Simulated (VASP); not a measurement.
Input:

```xyz
4
Lattice="1.8231 -3.2525 0.0000 1.8231 3.2525 0.0000 0.0000 0.0000 5.4966" Properties=species:S:1:pos:R:3 pbc="T T T"
Mn     0.0000     0.0000     2.7483
Mn     0.0000     0.0000     0.0000
As     1.8231     1.0842     1.3741
As     1.8231    -1.0842     4.1224
```
Starting moments (μB, in the order of the record's atoms Mn Mn As As): 2.9 2.9 -0.1 -0.1.

Computed with PBE GGA, VASP's PBE PAW potentials (set 64) (plane waves; VASP). Run with 480 eV cut-off, 10×10×6 Γ-centred mesh, first-order Methfessel-Paxton smearing of 0.10 eV, potentials Mn_pv As.

Q: Which forces act on the atoms, in eV/Å?

A: 
| atom | Fx | Fy | Fz |
|---|---|---|---|
| Mn1 | 0.000 | 0.000 | 0.000 |
| Mn2 | 0.000 | 0.000 | 0.000 |
| As3 | 0.000 | 0.150 | 0.000 |
| As4 | 0.000 | -0.150 | 0.000 |

Q: Give the stress tensor in GPa (positive for a compressed cell).

A: 
```
 0.06   0.00   0.00
 0.00  -2.90   0.00
 0.00   0.00  -0.68
```
The pressure is its mean diagonal, -1.17 GPa.

The compound is MnAs in the NiAs type structure. This cell was strained or had an atom moved on purpose.
